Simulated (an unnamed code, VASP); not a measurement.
**NbAgC3 in VASP and in the unnamed code**

```
CELL_PARAMETERS angstrom
3.98228 0.00000 0.00000
0.00000 3.98228 0.00000
0.00000 0.00000 3.98228
ATOMIC_POSITIONS crystal
Nb 0.00000 0.00000 0.00000
Ag 0.50000 0.50000 0.50000
C 0.50000 0.50000 0.00000
C 0.50000 0.00000 0.50000
C 0.00000 0.50000 0.50000
```

Change from the starting cell: species swapped into the CsPbBr3 type (Pm-3m, No. 221).

Alike in both runs: task relaxation of cell and atoms; functional PBE; k mesh 10 × 10 × 10; occupations gaussian, width 0.1 eV; no spin polarisation.

|  | VASP | unnamed code |
| --- | --- | --- |
| version | VASP 6.6.1 | unnamed code |
| potentials or method | VASP PAW PBE potentials, release 64 (Nb_sv, Ag, C) | scalar-relativistic, plane waves, PAW |
| plane-wave cutoff (eV) | 600 | 420 |
| valence electrons in the cell | 36 | 44 |

|  | VASP | unnamed code | unnamed code less VASP |
| --- | --- | --- | --- |
| gap on the k mesh at the Fermi level, each at its own relaxed structure (eV) | none | none | - |
| relaxed volume (Å³/atom) | 12.59 | 12.61 | +0.022 |
| relaxed cell length with the largest relative difference (Å) | 3.978 | 3.980 | +0.0024 |

A gap of «none» marks a metal or a gap that the smearing closes. The two sets of potentials don't hold the same shells in valence.

How long it took:

|  | VASP | unnamed code |
| --- | --- | --- |
| wall time | not given | 19 s |
| run on | 1 core | 1 thread |
| processor | Intel Xeon Platinum 8488C (Sapphire Rapids) | Intel Xeon Platinum 8259CL (Skylake/Cascade Lake) |
| launch command | `mpirun -np 1 vasp_std > vasp.out` | `dft run input.yaml --threads 1 --pin off --max-ram 2048MiB --backend cpu --events-out ev --progress --plain --runs-dir out` |

Each run was timed once on a shared host, so it is rough. The unnamed code's time covers its whole relaxation, of 3 steps. The unnamed code was a development build.
